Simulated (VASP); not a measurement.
A convergence study with VASP on Yb (fcc): a few settings are varied, all else stays as given below, so the limit is that of these other settings.

```yaml
crystal:
  lattice:
    - [0.00000, 2.74000, 2.74000]
    - [2.74000, 0.00000, 2.74000]
    - [2.74000, 2.74000, 0.00000]
  atoms:
    - { symbol: Yb, position: [0.00000, 0.00000, 0.00000] }
```

Computed with PBE GGA, VASP's PBE PAW potentials (set 64) (plane waves; VASP). The last row used: 550 eV cut-off, 19×19×19 Γ-centred mesh, second-order Methfessel-Paxton smearing of 0.40 eV, potentials Yb_2.

The 4f electrons are frozen in the core of the potential, so the filled 4f levels are missing from the bands. Divalent Yb has a full 4f shell and so no 4f moment. E is the energy extrapolated to zero smearing; the pressure is taken at the smearing given.

```tsv
setting	E (eV/atom)	pressure (GPa)	irreducible k-points
ISMEAR = -1, SIGMA = 0.01, 6×6×6 mesh	-1.4370	-0.20	16
ISMEAR = -1, SIGMA = 0.2, 6×6×6 mesh	-1.4424	-0.16	16
ISMEAR = 0, SIGMA = 0.01, 6×6×6 mesh	-1.4370	-0.20	16
ISMEAR = 0, SIGMA = 0.2, 6×6×6 mesh	-1.4351	-0.24	16
ISMEAR = 1, SIGMA = 0.01, 6×6×6 mesh	-1.4369	-0.20	16
ISMEAR = 1, SIGMA = 0.2, 6×6×6 mesh	-1.4350	-0.28	16
ISMEAR = 2, SIGMA = 0.01, 6×6×6 mesh	-1.4370	-0.20	16
ISMEAR = 2, SIGMA = 0.2, 6×6×6 mesh	-1.4353	-0.27	16
ISMEAR = -1, SIGMA = 0.05, 13×13×13 mesh	-1.4636	-0.38	84
ISMEAR = -1, SIGMA = 0.2, 13×13×13 mesh	-1.4639	-0.20	84
ISMEAR = 0, SIGMA = 0.05, 13×13×13 mesh	-1.4627	-0.45	84
ISMEAR = 0, SIGMA = 0.2, 13×13×13 mesh	-1.4646	-0.33	84
ISMEAR = 1, SIGMA = 0.05, 13×13×13 mesh	-1.4625	-0.48	84
ISMEAR = 1, SIGMA = 0.2, 13×13×13 mesh	…	…	84
ISMEAR = 2, SIGMA = 0.05, 13×13×13 mesh	-1.4624	-0.49	84
ISMEAR = 2, SIGMA = 0.2, 13×13×13 mesh	-1.4633	-0.41	84
ISMEAR = -1, SIGMA = 0.05, 19×19×19 mesh	-1.4644	-0.38	220
ISMEAR = -1, SIGMA = 0.4, 19×19×19 mesh	…	…	220
ISMEAR = 0, SIGMA = 0.05, 19×19×19 mesh	-1.4641	-0.45	220
ISMEAR = 0, SIGMA = 0.4, 19×19×19 mesh	-1.4649	-0.23	220
ISMEAR = 1, SIGMA = 0.05, 19×19×19 mesh	-1.4640	-0.48	220
ISMEAR = 1, SIGMA = 0.4, 19×19×19 mesh	-1.4653	-0.29	220
ISMEAR = 2, SIGMA = 0.05, 19×19×19 mesh	-1.4640	-0.48	220
ISMEAR = 2, SIGMA = 0.4, 19×19×19 mesh	-1.4651	-0.33	220
```

Q: What belongs in the gaps?

A: 
- ISMEAR = -1, SIGMA = 0.4, 19×19×19 mesh, E (eV/atom): -1.4597
- ISMEAR = -1, SIGMA = 0.4, 19×19×19 mesh, pressure (GPa): 0.00
- ISMEAR = 1, SIGMA = 0.2, 13×13×13 mesh, E (eV/atom): -1.4637
- ISMEAR = 1, SIGMA = 0.2, 13×13×13 mesh, pressure (GPa): -0.39

Left out are rungs that failed or repeat a setting and relaxations that didn't move; long series are thinned to 24 rows.

The compound is Yb in the fcc structure. The cell was not relaxed at this level.
